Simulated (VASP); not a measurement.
# Ti4Ag4N3 (an interface model) in VASP: relaxation of the atoms with PBE+D3(BJ)

Aim: the relaxation of the atoms of Ti4Ag4N3 (an interface model) with PBE+D3(BJ).

Program: VASP 6.6.1. These are calculated values, not measurements. Logs are shortened: lines on timing, memory, paths and dates and some standing lists are left out, and cuts for length are marked.

## (1) Starting point

The cell holds a interface, 11 atoms: a = 2.975 Å, b = 2.975 Å, c = 29.036 Å, α = 90.00°, β = 90.00°, γ = 120.00°.

The cell was built by a generator and needn't be a form met in nature.

## (2) Relaxation of the atoms, PBE+D3(BJ)

INCAR

```
  PREC = Accurate
  ENCUT = 520
  EDIFF = 1E-6
  ISMEAR = 1
  SIGMA = 0.1
  LREAL = False
  LASPH = True
  NELM = 120
  ALGO = Normal
  ISIF = 2
  LWAVE = False
  LCHARG = False
  LDIPOL = True
  IDIPOL = 3
  DIPOL = 0.5 0.5 0.458
  GGA = PE
  IVDW = 12
  IBRION = 2
  NSW = 90
  EDIFFG = -0.02
  KPAR = 4
```

KPOINTS

```
Automatic mesh
0
Gamma
  13 13 1
```

POSCAR

```
Ti4Ag4N3
1.0
    2.9749537400      0.0000000000      0.0000000000
   -1.4874769200      2.5763856000      0.0000000000
    0.0000000000      0.0000000000     29.0359352800
Ti N Ag
4 3 4
Selective dynamics
Direct
    0.0000000000      0.0000000000      0.2066404900  F F F
    0.6666670000      0.3333330000      0.2902952800  T T T
    0.3333330000      0.6666670000      0.3739535100  T T T
    0.0000000000      0.0000000000      0.4576083000  T T T
    0.3333330000      0.6666670000      0.2484678900  T T T
    0.0000000000      0.0000000000      0.3321261200  T T T
    0.6666670000      0.3333330000      0.4157809000  T T T
    0.0000000000      0.0000000000      0.5609285400  T T T
    0.6666670000      0.3333330000      0.6384032300  T T T
    0.3333330000      0.6666670000      0.7158848200  T T T
    1.0000000000      0.0000000000      0.7933595100  T T T
```

Potentials or basis: VASP PAW PBE potentials, release 64 (Ti_sv, N, Ag).

Run with:

```
> cat potpaw_PBE.64/Ti_sv/POTCAR potpaw_PBE.64/N/POTCAR potpaw_PBE.64/Ag/POTCAR > POTCAR
> mpirun -np 4 vasp_std > vasp.out
```

OUTCAR:

```text
PREC = Accurate
   ENCUT = 520
   EDIFF = 1E-6
   ISMEAR = 1
   LREAL = False
   LASPH = True
   NELM = 120
   ISIF = 2
   GGA = PE
   IVDW = 12
   IBRION = 2
   NSW = 90
   EDIFFG = -0.02
 IVDW          = 12

 ion  position               nearest neighbor table
   1  0.000  0.000  0.207-   5 2.10   5 2.10   5 2.10
   2  0.667  0.333  0.290-   5 2.10   5 2.10   5 2.10   6 2.10   6 2.10   6 2.10
   3  0.333  0.667  0.374-   7 2.10   6 2.10   7 2.10   6 2.10   6 2.10   7 2.10
   4  0.000  0.000  0.458-   7 2.10   7 2.10   7 2.10   8 3.00
   5  0.333  0.667  0.248-   2 2.10   2 2.10   1 2.10   1 2.10   1 2.10   2 2.10
   6  0.000  0.000  0.332-   3 2.10   3 2.10   3 2.10   2 2.10   2 2.10   2 2.10
   7  0.667  0.333  0.416-   3 2.10   3 2.10   4 2.10   4 2.10   4 2.10   3 2.10
   8  0.000  0.000  0.561-   9 2.83   9 2.83   9 2.83   4 3.00
   9  0.667  0.333  0.638-   8 2.83   8 2.83   8 2.83  10 2.83  10 2.83  10 2.83
  10  0.333  0.667  0.716-  11 2.83  11 2.83  11 2.83   9 2.83   9 2.83   9 2.83
  11  0.000  0.000  0.793-  10 2.83  10 2.83  10 2.83

  LATTYP: Found a hexagonal cell.
 ALAT       =     2.9749537400
 C/A-ratio  =     9.7601300113

  Lattice vectors:

 A1 = (   2.9749537400,   0.0000000000,   0.0000000000)
 A2 = (  -1.4874769200,   2.5763856000,   0.0000000000)
 A3 = (   0.0000000000,   0.0000000000,  29.0359352800)

Analysis of symmetry for initial positions (statically):
=====================================================================
 Subroutine PRICEL returns:
 Original cell was already a primitive cell.

 Routine SETGRP: Setting up the symmetry group for a
 hexagonal supercell.

 Subroutine GETGRP returns: Found  6 space group operations
 (whereof  6 operations were pure point group operations)
 out of a pool of 24 trial point group operations.

The static configuration has the point symmetry C_3v.

Analysis of symmetry for dynamics (positions and initial velocities):
=====================================================================
 Subroutine PRICEL returns:
 Original cell was already a primitive cell.

 Routine SETGRP: Setting up the symmetry group for a
 hexagonal supercell.

 Subroutine GETGRP returns: Found  6 space group operations
 (whereof  6 operations were pure point group operations)
 out of a pool of 24 trial point group operations.

The dynamic configuration has the point symmetry C_3v.

Analysis of constrained symmetry for selective dynamics:
=====================================================================
 Subroutine PRICEL returns:
 Original cell was already a primitive cell.

 Routine SETGRP: Setting up the symmetry group for a
 hexagonal supercell.

 Subroutine GETGRP returns: Found  6 space group operations
 (whereof  6 operations were pure point group operations)
 out of a pool of 24 trial point group operations.

The constrained configuration has the point symmetry C_3v.

 Subroutine INISYM returns: Found  6 space group operations
 (whereof  6 operations are pure point group operations),
 and found     1 'primitive' translations

----------------------------------------------------------------------------------------

                                     Primitive cell

  volume of cell :     222.5496

  direct lattice vectors                    reciprocal lattice vectors
     2.974953740  0.000000000  0.000000000     0.336139681  0.194070335  0.000000000
    -1.487476920  2.576385600  0.000000000     0.000000000  0.388140657  0.000000000
     0.000000000  0.000000000 29.035935280     0.000000000  0.000000000  0.034440082

  length of vectors
     2.974953740  2.974953840 29.035935280     0.388140670  0.388140657  0.034440082

  position of ions in fractional coordinates (direct lattice)
     0.000000000  0.000000000  0.206640490
     0.666667000  0.333333000  0.290295280
     0.333333000  0.666667000  0.373953510
     0.000000000  0.000000000  0.457608300
     0.333333000  0.666667000  0.248467890
     0.000000000  0.000000000  0.332126120
     0.666667000  0.333333000  0.415780900
     0.000000000  0.000000000  0.560928540
     0.666667000  0.333333000  0.638403230
     0.333333000  0.666667000  0.715884820
     0.000000000  0.000000000  0.793359510

  ion indices of the primitive-cell ions
   primitive index   ion index
                 1           1
[... 28 lines left out ...]

  Shift w.r.t. Gamma in fractional coordinates (k-lattice)
     0.000000000  0.000000000  0.000000000

 Subroutine IBZKPT returns following result:
 ===========================================

 Found     21 irreducible k-points:

 Following reciprocal coordinates:
            Coordinates               Weight
  0.000000  0.000000  0.000000      1.000000
  0.076923  0.000000  0.000000      6.000000
  0.153846 -0.000000  0.000000      6.000000
  0.230769  0.000000  0.000000      6.000000
  0.307692 -0.000000  0.000000      6.000000
  0.384615  0.000000  0.000000      6.000000
[... 13 lines left out ...]
  0.384615  0.230769  0.000000      6.000000
  0.307692  0.307692  0.000000      6.000000
   k-points           NKPTS =     21   k-points in BZ     NKDIM =     21   number of bands    NBANDS=     64
   number of dos      NEDOS =    301   number of ions     NIONS =     11
   total plane-waves  NPLWV = 124416
   dimension x,y,z NGX =    24 NGY =   24 NGZ =  216
   dimension x,y,z NGXF=    48 NGYF=   48 NGZF=  432
   ions per type =               4   3   4
   NGX,Y,Z   is equivalent  to a cutoff of  13.41, 13.41, 12.37 a.u.
   NGXF,Y,Z  is equivalent  to a cutoff of  26.82, 26.82, 24.73 a.u.
 SYSTEM =  unknown system
   PREC   = accura    normal or accurate (medium, high low for compatibility)
   ISTART =      0    job   : 0-new  1-cont  2-samecut
   ICHARG =      2    charge: 1-file 2-atom 10-const
   ISPIN  =      1    spin polarized calculation?
   LNONCOLLINEAR =      F non collinear calculations
   LSORBIT =      F    spin-orbit coupling
   LASPH  =      T    aspherical Exc in radial PAW
   ENCUT  =  520.0 eV  38.22 Ry    6.18 a.u.   5.53  5.53 53.99*2*pi/ulx,y,z
   NELM   =    120;   NELMIN=  2; NELMDL= -5     # of ELM steps
   EDIFF  = 0.1E-05   stopping-criterion for ELM
   LREAL  =      F    real-space projection
   EDIFFG = -.2E-01   stopping-criterion for IOM
   NSW    =     90    number of steps for IOM
   IBRION =      2    ionic relax: 0-MD 1-quasi-New 2-CG
   NFREE  =      1    steps in history (QN), initial steepest desc. (CG)
   ISIF   =      2    stress and relaxation
   ISYM   =      2    0-nonsym 1-usesym 2-fastsym
   POTIM  = 0.5000    time-step for ionic-motion
   TEBEG  =    0.0;   TEEND  =   0.0 temperature during run
   PSTRESS=    0.0 pullay stress
   NELECT =     107.0000    total number of electrons
   NUPDOWN=      -1.0000    fix difference up-down
   EMIN   =  10.00;   EMAX   =-10.00  energy-range for DOS
   EFERMI =   0.00;   METHOD = LEGACY
   ISMEAR =     1;   SIGMA  =   0.10  broadening in eV -4-tet -1-fermi 0-gaus
   EFERMI_NEDOS =   21; number of points for ismear=-14 and -15
   IALGO  =     38    algorithm
   IMIX   =      4    mixing-type and parameters
     AMIX     =   0.40;   BMIX     =  1.00
     AMIX_MAG =   1.60;   BMIX_MAG =  1.00
  volume/ion in A,a.u.               =      20.23       136.53
  Fermi-wavevector in a.u.,A,eV,Ry     =   1.282509  2.423591 22.379265  1.644830
  Thomas-Fermi vector in A             =   2.414816
   LORBIT       =      0    0 simple, 1 ext, 2 COOP (PROOUT), +10 PAW based schemes
   GGA     = PE    functional components
   LHFCALC =     F    Hartree Fock is set to
   AEXX    =    0.0000 exact exchange contribution
   IVDW    =    12    specifies the selected vdW correction
   LEPSILON=     F    determine dielectric tensor
   LRPA    =     F    only Hartree local field effects (RPA)
 conjugate gradient relaxation of ions
 non-spin polarized calculation
 Methfessel and Paxton  Order N= 1 SIGMA  =   0.10
  energy-cutoff  :      520.00
  volume of cell :      222.55
 maximum number of plane-waves:      6107
 NGX is ok and might be reduce to    24
   NGX = 11   NGY = 11   NGZ =107

--------------------------------------- Ionic step        1  -------------------------------------------

 number of electron     107.0000019 magnetization

 Free energy of the ion-electron system (eV)
  ---------------------------------------------------
  ext. energy  EPLUGINS =         0.00000000
  ---------------------------------------------------
  free energy    TOTEN  =       -75.88683074 eV

  energy without entropy =      -75.88819816  energy(sigma->0) =      -75.88728655

------------------------ aborting loop because EDIFF is reached ----------------------------------------

 Edisp (eV)   -4.92146

 E8    (eV) :    -2.1653
[... 132 lines left out ...]
  FREE ENERGIE OF THE ION-ELECTRON SYSTEM (eV)
  ---------------------------------------------------
  free  energy   TOTEN  =       -80.9530781002 eV

  energy  without entropy=      -80.9518252326  energy(sigma->0) =      -80.95266048

 dipolmoment           0.000000      0.000000      0.020964 electrons x Angstroem

 vacuum level on the upper side and lower side of the slab       (xc-potential included)        -0.696         0.063

[... ionic steps 4 to 27 ...]

--------------------------------------- Ionic step       28  -------------------------------------------

 number of electron     107.0000011 magnetization

------------------------ aborting loop because EDIFF is reached ----------------------------------------
[... 93 lines left out ...]
--------------------------------------- Ionic step       30  -------------------------------------------

 number of electron     107.0000011 magnetization

 dipolmoment           0.000000      0.000000     -0.017428 electrons x Angstroem

 Free energy of the ion-electron system (eV)
  ---------------------------------------------------
  ext. energy  EPLUGINS =         0.00000000
  ---------------------------------------------------
  free energy    TOTEN  =       -76.14808593 eV

  energy without entropy =      -76.14577909  energy(sigma->0) =      -76.14731699

 E-fermi :   4.6329     XC(G=0):  -8.6969

 val. band max:        4.6326688127   @ k =   0.3077   0.3077   0.0000
 cond. band min:       4.6735546517   @ k =   0.3846   0.2308   0.0000
 fundamental gap:      0.0408858390
 Fermi energy:         4.6328780415

 k-point     1 :       0.0000    0.0000    0.0000
  band No.  band energies     occupation
      1     -52.9826      2.00000
      2     -52.9313      2.00000
      3     -52.5299      2.00000
      4     -52.4978      2.00000
      5     -29.5582      2.00000
      6     -29.3073      2.00000
[... 1396 lines left out ...]
     63       7.3889      0.00000
     64       7.5498      0.00000

------------------------ aborting loop because EDIFF is reached ----------------------------------------

 vacuum level on the upper side and lower side of the slab       (xc-potential included)        -0.707        -0.106

 Edisp (eV)   -4.99991

 E8    (eV) :    -2.1999

  FORCE on cell =-STRESS in cart. coord.  units (eV):
  Direction    XX          YY          ZZ          XY          YZ          ZX
  --------------------------------------------------------------------------------------
  -------------------------------------------------------------------------------------
  Total      -4.54929    -4.54929    -0.32359     0.00000    -0.00000     0.00000
  in kB     -32.75117   -32.75117    -2.32957     0.00000    -0.00000     0.00000
  external pressure =      -22.61 kB  Pullay stress =        0.00 kB
[... 26 lines left out ...]
  FREE ENERGIE OF THE ION-ELECTRON SYSTEM (eV)
  ---------------------------------------------------
  free  energy   TOTEN  =       -81.1479935949 eV

  energy  without entropy=      -81.1456867543  energy(sigma->0) =      -81.14722465

 reached required accuracy - stopping structural energy minimisation

 vacuum level on the upper side and lower side of the slab         8.379         8.988
```

Wall time 30 min (4 MPI ranks of Intel Xeon 6975P-C (Granite Rapids), shared host); peak memory 0.54 GiB.

Results:

- Free energy: -81.1480 eV
- Energy gained by relaxing: 30.9 meV/atom
- Ionic steps: 30
- Band gap on the k mesh: none (metal or under the smearing width)
- Dispersion energy per atom: -0.455 eV

Step by step:
| step | energy change (eV) | largest force (eV/Å) | pressure (GPa) |
| --- | --- | --- | --- |
| 1 | 0.0000 | 1.1964 | -3.44 |
| 2 | -0.1338 | 0.7717 | -3.49 |
| 3 | -0.1448 | 0.7071 | -3.44 |
| 4 | -0.2008 | 0.5206 | -3.80 |
| 5 | -0.2218 | 0.4400 | -4.10 |
| 6 | -0.2468 | 0.2701 | -4.33 |
| 7 | -0.2539 | 0.4233 | -4.50 |
| 8 | -0.2693 | 0.4410 | -4.37 |
| 9 | -0.2719 | 0.5290 | -4.28 |
| 10 | -0.2767 | 0.5995 | -4.27 |
| 11 | -0.2767 | 0.6025 | -4.27 |
| 12 | -0.2826 | 0.5531 | -4.20 |
| 13 | -0.2903 | 0.3991 | -3.96 |
| 14 | -0.2932 | 0.3732 | -3.91 |
| 15 | -0.3008 | 0.2970 | -3.75 |
| 16 | -0.3101 | 0.2472 | -3.44 |
| 17 | -0.3053 | 0.3388 | -2.74 |
| 18 | -0.3120 | 0.2636 | -3.20 |
| 19 | -0.3188 | 0.2368 | -3.07 |
| 20 | -0.3254 | 0.3223 | -2.73 |
| 21 | -0.3315 | 0.2267 | -2.54 |
| 22 | -0.3348 | 0.1824 | -2.27 |
| 23 | -0.3359 | 0.1550 | -2.24 |
| 24 | -0.3364 | 0.1195 | -2.20 |
| 25 | -0.3373 | 0.0802 | -2.20 |
| 26 | -0.3380 | 0.0889 | -2.21 |
| 27 | -0.3387 | 0.0697 | -2.23 |
| 28 | -0.3391 | 0.0824 | -2.27 |
| 29 | -0.3392 | 0.0738 | -2.26 |
| 30 | -0.3397 | 0.0180 | -2.26 |

Final structure:
```
Ti N Ag
1.0
     2.97495    0.00000    0.00000
    -1.48748    2.57639    0.00000
     0.00000    0.00000   29.03594
Ti N Ag
4 3 4
Direct
  0.00000 0.00000 0.20664
  0.66667 0.33333 0.28698
  0.33333 0.66667 0.37268
  0.00000 0.00000 0.45288
  0.33333 0.66667 0.24515
  0.00000 0.00000 0.32997
  0.66667 0.33333 0.41470
  0.00000 0.00000 0.54376
  0.66667 0.33333 0.62382
  0.33333 0.66667 0.70283
  0.00000 0.00000 0.78266
```
